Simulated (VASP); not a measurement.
Here is the system:

```yaml
crystal:
  lattice:
    - [1.53719, -2.66249, 0.00000]
    - [1.53719, 2.66249, 0.00000]
    - [0.00000, 0.00000, 5.04708]
  atoms:
    - { symbol: Si, position: [0.66667, 0.33333, 0.49960] }
    - { symbol: Si, position: [0.33333, 0.66667, 0.99960] }
    - { symbol: C, position: [0.66667, 0.33333, 0.87540] }
    - { symbol: C, position: [0.33333, 0.66667, 0.37540] }
```

Calculation: r2SCAN meta-GGA, VASP's PBE PAW potentials (set 64) (plane waves; VASP). Numerical set-up: 600 eV cut-off, 8×8×4 Γ-centred mesh, Gaussian smearing of 0.050 eV, potentials Si C.

Each row applies one change to this cell, which was relaxed at other settings and keeps the small stress of the first row; at a fixed cut-off the stress holds a Pulay part, so it need not integrate to ΔE exactly. Stress is in GPa, positive when the cell is compressed.

```csv
change,ΔE (meV/atom),σxx,σyy,σzz,"largest shear component, with its sign (GPa)"
none,0.0,-0.14,-0.14,-0.20,0.00
biaxial strain of -1.0 % in the yz plane with the ions relaxed,4.0,1.52,5.92,6.29,0.00
shear strain γ_xy = +1.0 %,0.8,-0.11,-0.11,-0.20,-2.48
isotropic strain of -4.0 %,119.0,35.46,35.46,34.29,0.00
isotropic strain of -1.5 %,15.6,11.23,11.23,10.84,0.00
shear strain γ_xy = +4.0 %,12.8,0.27,0.42,-0.20,-9.91
shear strain γ_xz = +1.5 %,1.3,-0.13,-0.12,-0.18,-2.66
shear strain γ_yz = -2.0 %,2.3,-0.11,-0.11,-0.16,3.54
```

Failed runs are left out, and for metals the shear rows, which the mesh's noise covers.

The compound is SiC in the wurtzite structure, the rare 2H polytype.
